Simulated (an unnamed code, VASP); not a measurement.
# Cross-check of Al50SO74 (partly crystallised Al2O3) between VASP and the unnamed code, part 2 of 2

Aim: how closely do two programs agree when they are given the same cell, functional and k mesh? Of the first pair: The structure shown is the start of the unnamed-code relaxation below; VASP solves that cell, so the two are compared at the walk's first step.

VASP 6.6.1 and the unnamed code.

So far. Step 3 (VASP: single point, PBE, start cell, pair 1): The run ends at a pressure of -2.68 GPa, with forces up to 14 eV/Å.

### 5. The unnamed code: relaxation, PBE

This run makes the geometry at which the two programs are then compared.

The structure compared here is the end of the unnamed-code relaxation.

This is the run of step 2 again, met here at its other cell.

### 6. VASP: single point, PBE, relaxed atoms in a fixed cell, pair 2

The same cell, functional, mesh and smearing now go to VASP, with its own data sets.

INCAR

```
SYSTEM = Al50SO74
PREC = Accurate
ENCUT = 520
EDIFF = 1E-06
NELM = 200
ISMEAR = -1
SIGMA = 0.025
LREAL = Auto
ALGO = Normal
GGA = PE
NBANDS = 400
ISPIN = 2
MAGMOM = -0 -0 0 0 -0 -0 0 -0 -0 -0 0 0 -0 -0 0 0 0 0 0 -0 -0 0 0 -0 -0 0 0 -0 -0 -0 -0 0 0 0 0 -0 0 0 -0 0 0 -0 -0 0 -0 0 0 -0 -0 -0 0 0 -0 0 0 -0 -0 0 0 0 0 -0 0 0 0 0 -0 0 -0 0 0 0 -0 0 -0 0 0 -0 -0 0 -0 0 0 0 -0 0 -0 -0 0 0 -0 -0 0 -0 0 0 0 0 0 0 0 -0 -0 0 0 -0 -0 0 -0 0 0 0 0 -0 -0 0 -0 -0 -0 -0 -0 -0 0 0 0
LORBIT = 11
LWAVE = .FALSE.
LCHARG = .FALSE.
ISIF = 2
LASPH = .TRUE.
GGA_COMPAT = .FALSE.
NCORE = 4
```

POSCAR

```
Al50SO74
1.0
   11.1542000000      0.0000000000      0.0000000000
    0.0000000000     11.1542000000      0.0000000000
    0.0000000000      0.0000000000     11.1542000000
Al O S
50 74 1
Direct
    0.8509600000      0.1112800000      0.5758100000
    0.8933600000      0.9441900000      0.7643900000
    0.8484000000      0.8089500000      0.5119800000
[... 1 atom line left out ...]
    0.8048800000      0.2167900000      0.8543000000
[... 4 atom lines left out ...]
    0.1373200000      0.9389900000      0.8983700000
    0.1984300000      0.3883000000      0.7976100000
    0.2948100000      0.1034700000      0.5142500000
[... 5 atom lines left out ...]
    0.1701600000      0.2793400000      0.3288100000
[... 7 atom lines left out ...]
    0.8549300000      0.2804000000      0.3713200000
[... 1 atom line left out ...]
    0.4442300000      0.2878200000      0.4400700000
[... 1 atom line left out ...]
    0.1162000000      0.1250200000      0.7230400000
[... 4 atom lines left out ...]
    0.0134400000      0.8007400000      0.3146300000
[... 1 atom line left out ...]
    0.9700300000      0.3628500000      0.6371600000
    0.0874700000      0.0502100000      0.1806700000
[... 3 atom lines left out ...]
    0.8350700000      0.9781400000      0.3044700000
    0.1057300000      0.9236200000      0.5593900000
[... 3 atom lines left out ...]
    0.3899500000      0.0053200000      0.7626600000
[... 1 atom line left out ...]
    0.3165500000      0.8702100000      0.3502800000
[... 1 atom line left out ...]
    0.8059200000      0.1029300000      0.4075600000
[... 2 atom lines left out ...]
    0.8923000000      0.7444700000      0.7881400000
[... 7 atom lines left out ...]
    0.2995000000      0.2913200000      0.8737800000
[... 4 atom lines left out ...]
    0.3065100000      0.9441300000      0.8830600000
[... 1 atom line left out ...]
    0.8647800000      0.9439400000      0.6008100000
[... 3 atom lines left out ...]
    0.9386800000      0.9326000000      0.9307500000
    0.2693800000      0.2541000000      0.4588000000
[... 1 atom line left out ...]
    0.7274100000      0.9000600000      0.7795200000
[... 1 atom line left out ...]
    0.2043000000      0.1373100000      0.2507300000
[... 2 atom lines left out ...]
    0.9975300000      0.9636900000      0.2786000000
[... 5 atom lines left out ...]
    0.9199700000      0.4774500000      0.7439700000
    0.6567600000      0.0840300000      0.5961300000
[... 1 atom line left out ...]
    0.1892100000      0.7857900000      0.2802200000
[... 1 atom line left out ...]
    0.2803500000      0.0887400000      0.6764000000
    0.2715800000      0.4539300000      0.6688700000
[... 1 atom line left out ...]
    0.2511800000      0.9457200000      0.4777300000
[... 3 atom lines left out ...]
    0.8377600000      0.8232200000      0.3529000000
[... 6 atom lines left out ...]
    0.0870900000      0.2936900000      0.7272500000
    0.0070900000      0.2737000000      0.3072700000
[... 2 atom lines left out ...]
    0.8877800000      0.1146000000      0.7495200000
[... 3 atom lines left out ...]
    0.0260900000      0.8146000000      0.4816400000
    0.1294800000      0.1033000000      0.8820600000
[... 1 atom line left out ...]
    0.4497900000      0.1142200000      0.4688300000
[... 1 atom line left out ...]
    0.0406200000      0.4690900000      0.5311200000
[... 2 atom lines left out ...]
    0.8695200000      0.2771100000      0.5462000000
[... 1 atom line left out ...]
    0.0772300000      0.9401700000      0.7286100000
    0.0597600000      0.1142100000      0.5250200000
```

KPOINTS

```
Automatic mesh
0
Gamma
1 1 1
0 0 0
```

The projector-augmented-wave data sets are Al, O and S (PBE family, release 64).

Run with:

```sh
$ mpirun -np 16 vasp_gam
```

Output:

```text
[... set-up lines as in an earlier step ...]
 entering main loop
       N       E                     dE             d eps       ncg     rms          rms(c)
DAV:   1     0.491590818179E+04    0.49159E+04   -0.34993E+05  1632   0.148E+03
DAV:   2    -0.605027004360E+03   -0.55209E+04   -0.53148E+04  1968   0.350E+02
DAV:   3    -0.103290839525E+04   -0.42788E+03   -0.42457E+03  1928   0.101E+02
DAV:   4    -0.104042417766E+04   -0.75158E+01   -0.74893E+01  1904   0.148E+01
[...]
DAV:  18    -0.917655627683E+03    0.17158E-05   -0.15711E-05  1880   0.117E-02    0.816E-03
DAV:  19    -0.917655628078E+03   -0.39489E-06   -0.13311E-05  1856   0.817E-03    0.394E-03
DAV:  20    -0.917655627953E+03    0.12511E-06   -0.11464E-06  1160   0.279E-03
   1 F= -.91765563E+03 E0= -.91765563E+03  d E =-.475569E-10  mag=     0.0000
```

From OUTCAR (step 6):

```text
 magnetization (x)
# of ion       s       p       d       tot
------------------------------------------
    1        0.000   0.000   0.000   0.000
    2       -0.000  -0.000   0.000  -0.000
    3       -0.000  -0.000   0.000  -0.000
    4       -0.000  -0.000   0.000  -0.000
    5        0.000  -0.000   0.000   0.000
    6        0.000   0.000   0.000   0.000
    7        0.000   0.000   0.000   0.000
    8       -0.000   0.000   0.000  -0.000
    9        0.000   0.000   0.000   0.000
   10       -0.000  -0.000   0.000  -0.000
   11       -0.000  -0.000   0.000  -0.000
   12       -0.000  -0.000   0.000  -0.000
   13        0.000   0.000   0.000   0.000
[...]
--------------------------------------------------
tot         -0.000  -0.000   0.000  -0.000

[... 1 part as in an earlier step ...]

[... 1 further part left out ...]
[key lines of the parts left out:]
E-fermi :   4.8649
```

The run ends at a pressure of -5.60 GPa, with forces up to 0.067 eV/Å.

### 7. Comparison

Both answers:

```csv
quantity,unnamed code,VASP,difference
gap on the k mesh (eV),3.255,3.244,+0.011
```

The largest component of a force difference here is 38 meV/Å. A gap on the mesh is an upper bound, since the band edges may lie between its points.

### 8. Summary of results

| Property | Result |
| --- | --- |
| r.m.s. force difference (single point, PBE, start cell, pair 1) | 1.0 % of the r.m.s. force |
| difference in gap on the k mesh (single point, PBE, relaxed atoms in a fixed cell, pair 2) | 0.011 eV |
| r.m.s. force difference (single point, PBE, relaxed atoms in a fixed cell, pair 2) | 8.8 meV/Å |

**Reading.** The r.m.s. force difference is 8.8 meV/Å (single point, PBE, relaxed atoms in a fixed cell, pair 2), within the 12 meV/Å picked in this series as the mark of a large difference. How closely two codes agree says nothing of how well the functional describes the real material.

[Lines on the potential files, build, host, timing and source positions are cut from VASP's logs without a mark.]

[Logs are printed without paths, hosts, clocks, repeated set-up lines and the standing remarks that a program may print on its own settings, such as how far it seeks lower states.]

[Hosts, paths, dates, database ids (printed as entryN), source tags and the programs' standing remarks are cut or masked in the printed files.]

[VASP runs that did not converge can be left out without a line of their own.]
